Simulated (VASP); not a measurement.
OSZICAR of a VASP run on NiO (rock salt, ferromagnetic order in the four-atom cell that AFM-II order would need):

**OSZICAR**
```
       N       E                     dE             d eps       ncg     rms          rms(c)
DAV:   1     0.256192261926E+03    0.25619E+03   -0.16154E+04  5832   0.195E+03
DAV:   2     0.756052671203E+01   -0.24863E+03   -0.22773E+03  5978   0.378E+02
DAV:   3    -0.188486230973E+02   -0.26409E+02   -0.25834E+02  6620   0.144E+02
DAV:   4    -0.193779609612E+02   -0.52934E+00   -0.52795E+00  6548   0.215E+01
DAV:   5    -0.193877994725E+02   -0.98385E-02   -0.98372E-02  6924   0.273E+00    0.219E+01
DAV:   6    -0.191937826687E+02    0.19402E+00   -0.43907E+01  8270   0.117E+02    0.250E+01
DAV:   7    -0.195885495314E+02   -0.39477E+00   -0.51959E+00  6768   0.394E+01    0.132E+01
DAV:   8    -0.200602123596E+02   -0.47166E+00   -0.89358E-01  7570   0.917E+00    0.905E+00
DAV:   9    -0.203104588100E+02   -0.25025E+00   -0.18739E-01  8176   0.123E+01    0.133E+00
DAV:  10    -0.203289811935E+02   -0.18522E-01   -0.13770E-01  8458   0.491E+00    0.664E-01
DAV:  11    -0.203302146707E+02   -0.12335E-02   -0.21182E-02  6418   0.235E+00    0.206E-01
DAV:  12    -0.203308325113E+02   -0.61784E-03   -0.17433E-03  8162   0.724E-01    0.108E-01
DAV:  13    -0.203311079475E+02   -0.27544E-03   -0.42111E-04  8312   0.331E-01    0.345E-02
DAV:  14    -0.203311261544E+02   -0.18207E-04   -0.66611E-05  7420   0.883E-02    0.164E-02
DAV:  15    -0.203311294211E+02   -0.32667E-05   -0.93446E-06  6868   0.375E-02    0.542E-03
DAV:  16    -0.203311294795E+02   -0.58419E-07   -0.10707E-06  4154   0.108E-02
   1 F= -.20331129E+02 E0= -.20331129E+02  d E =-.203311E+02  mag=     4.0000
```

Which electronic solver shows in the log?

It is blocked Davidson (ALGO = Normal, or the opening steps of other solvers). The INCAR had ALGO = Normal.

How was spin treated?

Collinear spin (ISPIN = 2): the summary line carries one mag value, 4.00 μB in the cell.

Can the final energy be trusted as converged?

The run converged. It stopped with EDIFF = 1E-6, NELM = 100, NSW = 60 and EDIFFG = -0.02 after 1 ionic step (PBE GGA + U (Dudarev), plane waves, VASP's PBE PAW potentials (set 64)). The moments were started parallel, and other spin orders were not tried in this run.

The compound is rock-salt NiO, held here in a ferromagnetic state; its ground state is antiferromagnetic (AFM-II). It was relaxed first. The start is the result of an earlier pass.
